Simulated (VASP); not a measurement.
# B10P11 in VASP: a series of runs

B10P11 is run at these levels: PBE; tasks: single point.

Everything below comes from runs of VASP 6.6.1. Logs are shortened: lines on timing, memory, paths and dates and some standing lists are left out, and cuts for length are marked.

## (1) The cell of the first run

The cell holds a disordered packing, 21 atoms: a = 6.738 Å, b = 6.605 Å, c = 6.544 Å, α = 91.97°, β = 91.16°, γ = 90.87°.

## (2) Single point, PBE

INCAR reads:

```
PREC = Accurate ; ENCUT = 520
EDIFF = 1E-6 ; ISMEAR = -1
SIGMA = 0.2482 ; LREAL = Auto
LASPH = True ; NELM = 60
ALGO = Normal ; ISIF = 2
LWAVE = False ; LCHARG = True
GGA = PE ; LELF = True
LVHAR = True ; NBANDS = 58
ISYM = 0
```

KPOINTS reads:

```
Automatic mesh
0
Gamma
  1 1 1
  0.25 0.25 0.25
```

POSCAR reads:

```
B10P11
1.0
    6.7375240000     -0.0512470000     -0.0676870000
   -0.0512470000      6.6043020000     -0.1135400000
   -0.0676870000     -0.1135400000      6.5427870000
B P
10 11
Direct
    0.2286937533      0.1229338740      0.3827863426
    0.3790672255      0.0175357083      0.5701519746
    0.6270800778      0.7905873813      1.0967223082
    0.6069054600      0.8279832986      0.6108919385
    0.3582464635      0.3167595000      0.2948154207
    0.2997334775      0.5840356661      0.3626164919
    0.5358093031      0.6968491358      0.3988596259
    0.9568189072      0.6646670387      0.5681764509
    0.3376333932      0.3733938374      0.5414300554
    0.0782608758      0.6658233236      0.3522254085
    0.8866105215      0.9084712419      0.6900326774
    0.0207355706      0.3924297869      0.1266795032
    0.5810742578      0.6074686428      0.8526868081
    0.6238205395      0.2216521110      0.1104769147
    0.8053408728      1.0024833921      1.0500419885
    0.3061247404      0.5381182487      0.7716967725
    0.6344415852      0.2374681317      0.5174830816
    0.2834588220     -0.0423105313      0.8648323015
    0.7676782268      0.6092885002      0.2909904376
    0.9090598034      0.3380068032      0.5465511598
    0.0720997812     -0.0964111048      0.2289329763
```

Potentials or basis: VASP PAW PBE potentials, release 64 (B, P).

Command:

```bash
cat potpaw_PBE.64/B/POTCAR potpaw_PBE.64/P/POTCAR > POTCAR
mpirun -np 1 vasp_std > vasp.out
```

OUTCAR:

```text
PREC = Accurate
   ENCUT = 520
   EDIFF = 1E-6
   ISMEAR = -1
   LREAL = Auto
   LASPH = True
   NELM = 60
   ISIF = 2
   GGA = PE
   ISYM = 0

 ion  position               nearest neighbor table
   1  0.229  0.123  0.383-   5 1.66   2 1.74  21 2.01   9 2.04
   2  0.379  0.018  0.570-   1 1.74   4 2.02  18 2.09  17 2.27
   3  0.627  0.791  0.097-  15 1.87  13 1.99  19 2.01
   4  0.607  0.828  0.611-   7 1.67  11 2.00   2 2.02  13 2.20
   5  0.358  0.317  0.295-   9 1.65   1 1.66   6 1.86  14 2.26  17 2.42
   6  0.300  0.584  0.363-  10 1.60   7 1.75   5 1.86   9 1.87
   7  0.536  0.697  0.399-   4 1.67   6 1.75  19 1.82
   8  0.957  0.665  0.568-  10 1.65  11 1.84  20 2.18  19 2.21
   9  0.338  0.373  0.541-   5 1.65  16 1.85   6 1.87   1 2.04  17 2.21
  10  0.078  0.666  0.352-   6 1.60   8 1.65  21 1.79  19 2.15  12 2.32
  11  0.887  0.908  0.690-   8 1.84   4 2.00  15 2.49  18 2.90
  12  0.021  0.392  0.127-  10 2.32  19 2.48  14 2.89  20 2.90
  13  0.581  0.607  0.853-  16 1.96   3 1.99   4 2.20
  14  0.624  0.222  0.110-  15 1.94   5 2.26  17 2.66  12 2.89  19 2.93
  15  0.805  0.002  0.050-   3 1.87  14 1.94  21 2.24  11 2.49
  16  0.306  0.538  0.772-   9 1.85  13 1.96  18 2.82
  17  0.634  0.237  0.517-  20 1.96   9 2.21   2 2.27   5 2.42  14 2.66
  18  0.283  0.958  0.865-   2 2.09  16 2.82  21 2.83  11 2.90
  19  0.768  0.609  0.291-   7 1.82   3 2.01  10 2.15   8 2.21  12 2.48  20 2.67  21 2.85  14 2.93

  20  0.909  0.338  0.547-  17 1.96   8 2.18  19 2.67  12 2.90
  21  0.072  0.904  0.229-  10 1.79   1 2.01  15 2.24  18 2.83  19 2.85

IMPORTANT INFORMATION: All symmetrisations will be switched off!
NOSYMM: (Re-)initialisation of all symmetry stuff for point group C_1.

----------------------------------------------------------------------------------------

                                     Primitive cell

  volume of cell :     290.9970

  direct lattice vectors                    reciprocal lattice vectors
     6.737524000 -0.051247000 -0.067687000     0.148447076  0.001178649  0.001556181
    -0.051247000  6.604302000 -0.113540000     0.001178649  0.151471001  0.002640740
    -0.067687000 -0.113540000  6.542787000     0.001556181  0.002640740  0.152901992

  length of vectors
     6.738058877  6.605476705  6.544122140     0.148459911  0.151498603  0.152932711

  position of ions in fractional coordinates (direct lattice)
     0.228693753  0.122933874  0.382786343
     0.379067226  0.017535708  0.570151975
     0.627080078  0.790587381  0.096722308
     0.606905460  0.827983299  0.610891939
     0.358246464  0.316759500  0.294815421
     0.299733477  0.584035666  0.362616492
[... 13 lines left out ...]
     0.909059803  0.338006803  0.546551160
     0.072099781  0.903588895  0.228932976

  ion indices of the primitive-cell ions
   primitive index   ion index
                 1           1
                 2           2
                 3           3
                 4           4
                 5           5
                 6           6
[... 13 lines left out ...]
                20          20
                21          21

----------------------------------------------------------------------------------------

 KPOINTS: Automatic mesh

Automatic generation of k-mesh.
 Grid dimensions read from file:
 generate k-points for:    1    1    1

 Generating k-lattice:

  Cartesian coordinates                     Fractional coordinates (reciprocal lattice)
     0.148447076  0.001178649  0.001556181     1.000000000  0.000000000 -0.000000000
     0.001178649  0.151471001  0.002640740     0.000000000  1.000000000 -0.000000000
     0.001556181  0.002640740  0.152901992    -0.000000000 -0.000000000  1.000000000

  Length of vectors
     0.148459911  0.151498603  0.152932711

  Shift w.r.t. Gamma in fractional coordinates (k-lattice)
     0.250000000  0.250000000  0.250000000

 Subroutine IBZKPT returns following result:
 ===========================================

 Found      1 irreducible k-points:

 Following reciprocal coordinates:
            Coordinates               Weight
  0.250000  0.250000  0.250000      2.000000
   k-points           NKPTS =      1   k-points in BZ     NKDIM =      1   number of bands    NBANDS=     58
   number of dos      NEDOS =    301   number of ions     NIONS =     21
   total plane-waves  NPLWV = 125000
   dimension x,y,z NGX =    50 NGY =   50 NGZ =   50
   dimension x,y,z NGXF=   100 NGYF=  100 NGZF=  100
   ions per type =              10  11
   NGX,Y,Z   is equivalent  to a cutoff of  12.34, 12.58, 12.70 a.u.
   NGXF,Y,Z  is equivalent  to a cutoff of  24.67, 25.17, 25.40 a.u.
 SYSTEM =  unknown system
   PREC   = accura    normal or accurate (medium, high low for compatibility)
   ISTART =      0    job   : 0-new  1-cont  2-samecut
   ICHARG =      2    charge: 1-file 2-atom 10-const
   ISPIN  =      1    spin polarized calculation?
   LNONCOLLINEAR =      F non collinear calculations
   LSORBIT =      F    spin-orbit coupling
   LASPH  =      T    aspherical Exc in radial PAW
   ENCUT  =  520.0 eV  38.22 Ry    6.18 a.u.  12.53 12.28 12.17*2*pi/ulx,y,z
   NELM   =     60;   NELMIN=  2; NELMDL= -5     # of ELM steps
   EDIFF  = 0.1E-05   stopping-criterion for ELM
   LREAL  =      T    real-space projection
   EDIFFG = 0.1E-04   stopping-criterion for IOM
   NSW    =      0    number of steps for IOM
   IBRION =     -1    ionic relax: 0-MD 1-quasi-New 2-CG
   NFREE  =      0    steps in history (QN), initial steepest desc. (CG)
   ISIF   =      2    stress and relaxation
   ISYM   =      0    0-nonsym 1-usesym 2-fastsym
   POTIM  = 0.5000    time-step for ionic-motion
   TEBEG  =    0.0;   TEEND  =   0.0 temperature during run
   PSTRESS=    0.0 pullay stress
   NELECT =      85.0000    total number of electrons
   NUPDOWN=      -1.0000    fix difference up-down
   EMIN   =  10.00;   EMAX   =-10.00  energy-range for DOS
   EFERMI =   0.00;   METHOD = LEGACY
   ISMEAR =    -1;   SIGMA  =   0.25  broadening in eV -4-tet -1-fermi 0-gaus
   EFERMI_NEDOS =   21; number of points for ismear=-14 and -15
   IALGO  =     38    algorithm
   IMIX   =      4    mixing-type and parameters
     AMIX     =   0.40;   BMIX     =  1.00
     AMIX_MAG =   1.60;   BMIX_MAG =  1.00
  volume/ion in A,a.u.               =      13.86        93.51
  Fermi-wavevector in a.u.,A,eV,Ry     =   1.086221  2.052661 16.053197  1.179877
  Thomas-Fermi vector in A             =   2.222353
   LORBIT       =      0    0 simple, 1 ext, 2 COOP (PROOUT), +10 PAW based schemes
   GGA     = PE    functional components
   LHFCALC =     F    Hartree Fock is set to
   AEXX    =    0.0000 exact exchange contribution
   IVDW    =     0    specifies the selected vdW correction
   LEPSILON=     F    determine dielectric tensor
   LRPA    =     F    only Hartree local field effects (RPA)
 non-spin polarized calculation
  energy-cutoff  :      520.00
  volume of cell :      291.00
 maximum number of plane-waves:      7856
 NGX is ok and might be reduce to    50
   NGX = 25   NGY = 25   NGZ = 25

 number of electron      85.0000002 magnetization

 Free energy of the ion-electron system (eV)
  ---------------------------------------------------
  ext. energy  EPLUGINS =         0.00000000
  ---------------------------------------------------
  free energy    TOTEN  =      -109.74954579 eV

  energy without entropy =     -108.04616277  energy(sigma->0) =     -108.89785428

 E-fermi :   5.7695     XC(G=0): -10.2583

 val. band max:        5.6906762457   @ k =   0.2500   0.2500   0.2500
 cond. band min:       6.0506418634   @ k =   0.2500   0.2500   0.2500
 fundamental gap:      0.3599656177
 Fermi energy:         5.7695315514

 k-point     1 :       0.2500    0.2500    0.2500
  band No.  band energies     occupation
      1      -9.2278      2.00000
      2      -8.3866      2.00000
      3      -7.9682      2.00000
      4      -7.3238      2.00000
      5      -6.6070      2.00000
      6      -6.0184      2.00000
[... 46 lines left out ...]
     53       8.4330      0.00004
     54       8.8526      0.00001
 [bands above 54 left out]

------------------------ aborting loop because EDIFF is reached ----------------------------------------

  FORCE on cell =-STRESS in cart. coord.  units (eV):
  Direction    XX          YY          ZZ          XY          YZ          ZX
  --------------------------------------------------------------------------------------
  -------------------------------------------------------------------------------------
  Total        7.4774177      9.3190926     -2.6656896      1.4754831      0.3476677     -0.0342136
  in kB       41.1693251     51.3092583    -14.6768105      8.1237463      1.9141960     -0.1883741
  external PRESSURE =      25.9339243 kB  Pullay stress =       0.0000000 kB

 VOLUME and BASIS-vectors are now :
 -----------------------------------------------------------------------------
  energy-cutoff  :      520.00
  volume of cell :      291.00
      direct lattice vectors                 reciprocal lattice vectors
     6.737524000 -0.051247000 -0.067687000     0.148447076  0.001178649  0.001556181
    -0.051247000  6.604302000 -0.113540000     0.001178649  0.151471001  0.002640740
    -0.067687000 -0.113540000  6.542787000     0.001556181  0.002640740  0.152901992

 POSITION                                       TOTAL-FORCE (eV/Angst)
 -----------------------------------------------------------------------------------
      1.50862      0.75671      2.47505         0.813573     -1.619147      0.362826
      2.51448      0.03165      3.70273         0.530632     -0.406584      1.210281
      4.17790      5.17816      0.50063        -0.721696     -1.425530      0.462068
      4.00526      5.36779      3.86185        -0.302430      0.436953      1.044461
      2.37751      2.04014      1.86870        -0.823922      0.879934     -1.132867
      1.96499      3.80062      2.28592         2.603076     -1.965522     -0.159188
[... 13 lines left out ...]
      6.07050      2.12366      3.47606         2.883768      1.466447      0.919639
      0.42397      5.93789      1.39039         1.262812      4.223963     -0.603317
 -----------------------------------------------------------------------------------
    total drift:                               -0.004632      0.000261     -0.006443

  FREE ENERGIE OF THE ION-ELECTRON SYSTEM (eV)
  ---------------------------------------------------
  free  energy   TOTEN  =      -109.7495457943 eV

  energy  without entropy=     -108.0461627666  energy(sigma->0) =     -108.89785428
```

Wall time 26 s (1 thread of Intel Xeon 6975P-C (Granite Rapids), shared host); peak memory 0.32 GiB.

Results:

```yaml
Free_energy: -109.7495 eV
Pressure: 2.6 GPa
Largest_force: 5.233 eV/Å
Band_gap_on_the_k_mesh: zero (an odd number of electrons rules out a gap without spin polarisation)
```

Forces on the atoms (eV/Å):
```
B    0.814 -1.619  0.363
B    0.531 -0.407  1.210
B   -0.722 -1.426  0.462
B   -0.302  0.437  1.044
B   -0.824  0.880 -1.133
B    2.603 -1.966 -0.159
B   -1.937  1.363 -0.947
B    0.046 -2.622 -0.154
B    1.366 -1.110 -0.148
B   -1.361 -0.845 -0.464
P   -0.479  1.148  0.577
P    0.380  0.602  0.539
P    3.881  1.578  0.957
P   -3.324  3.853  1.220
P    2.408 -2.917 -0.964
P   -4.755  0.080  0.024
P   -4.531 -1.201 -0.487
P    0.946 -0.290 -1.221
P    1.114 -1.230 -1.036
P    2.884  1.466  0.920
P    1.263  4.224 -0.603
```

Caveat: the k points lie up to 0.96 Å⁻¹ apart, too coarse for converged energies and pressures of a metal; the atoms stand as in a frame of molecular dynamics.

## (3) Single point, PBE

INCAR reads:

```
SYSTEM = B10P11
PREC = Accurate
ENCUT = 520
EDIFF = 1E-6
ISMEAR = -1
SIGMA = 0.2482
LREAL = Auto
LASPH = .True.
NELM = 80
ALGO = Normal
ISIF = 2
LWAVE = .False.
LCHARG = .False.
GGA = PE
ISYM = 0
NBANDS = 58
```

KPOINTS is that of step 2.

POSCAR reads:

```
B10P11
1.0
    6.7375240000     -0.0512470000     -0.0676870000
   -0.0512470000      6.6043020000     -0.1135400000
   -0.0676870000     -0.1135400000      6.5427870000
B P
10 11
Direct
    0.3921063739      0.0758632221      0.3868888005
    0.4690524945     -0.0595953842      0.6178664071
    0.6026551296      0.6194171927      1.2174734629
    0.4615933928      0.7426645689      0.7767995515
    0.4276276292      0.2480533019      0.2250421423
    0.4007286654      0.5120770280      0.2817614798
    0.4398366391      0.7576621249      0.4048192583
    1.0882746314      0.7309952454      0.5697864297
    0.3562836643      0.2930135652      0.8624502880
    0.1608264844      0.7046683582      0.2926877961
    0.8284018284      1.0326386986      0.6724565284
    0.1460786218      0.4716886428      0.1270050748
    0.7086175123      0.7302942372      0.9189815901
    0.5968054896      0.2568128832     -0.0032292801
    0.8768757450      1.0397342327      1.0129436452
    0.2231957296      0.5485937813      0.7623295374
    0.5584769341      0.3269458770      0.5141275519
    0.2261240359     -0.0198614690      0.8911897310
    0.7632991259      0.6404012927      0.4606724307
    0.9986359816      0.2843618403      0.5652666237
    0.0837768400     -0.0635850047      0.3104290513
```

Potentials or basis: VASP PAW PBE potentials, release 64 (B, P).

Command:

```bash
cat potpaw_PBE.64/B/POTCAR potpaw_PBE.64/P/POTCAR > POTCAR
mpirun -np 1 vasp_std > vasp.out
```

Run time: 21 s. Hardware: 1 thread of Intel Xeon 6975P-C (Granite Rapids), shared host; peak memory 0.32 GiB.

It converged, with:

```
Free energy            : -110.2891 eV
Pressure               : -1.6 GPa
Largest force          : 7.423 eV/Å
Band gap on the k mesh : zero (an odd number of electrons rules out a gap without spin polarisation)
```

Forces on the atoms (eV/Å):
```
B   -0.556 -2.349  2.517
B   -0.200  0.835 -1.387
B    2.526  2.150 -2.353
B   -0.932  1.546 -0.393
B    0.682  0.449  0.692
B   -1.367  0.384  0.452
B    0.372 -0.089 -0.012
B   -1.327  0.596 -1.080
B   -1.195 -1.372 -1.252
B    3.336 -6.504  1.289
P   -0.652  0.136 -0.867
P   -0.383 -1.366 -1.359
P   -0.266 -1.566  2.998
P    0.335  1.098  0.628
P   -0.531 -0.260 -0.807
P    0.643 -0.854  1.283
P   -0.295 -0.642 -0.466
P    0.781  1.108 -1.717
P    0.708 -0.578  0.278
P   -0.550  0.824  0.112
P   -1.128  6.454  1.445
```

Stress tensor (GPa, compression positive):
```
-3.33 -1.92 -1.10
-1.92  2.26  2.13
-1.10  2.13 -3.72
```

Levels at points of the mesh, in eV from the Fermi level:
| k point | band 39 | band 40 | band 41 | band 42 | band 43 | band 44 | band 45 | band 46 | band 47 | band 48 |
| --- | --- | --- | --- | --- | --- | --- | --- | --- | --- | --- |
| (0.25, 0.25, 0.25) | -0.82 | -0.62 | -0.54 | -0.24 | -0.18 | 0.32 | 0.59 | 0.92 | 1.14 | 1.52 |

Caveat: the k points lie up to 0.96 Å⁻¹ apart, too coarse for converged energies and pressures of a metal; the atoms stand as in a frame of molecular dynamics.

(Part 1 of 3 ends here.)

The gap in the log of VASP goes by the Fermi energy; the results here count the filled bands.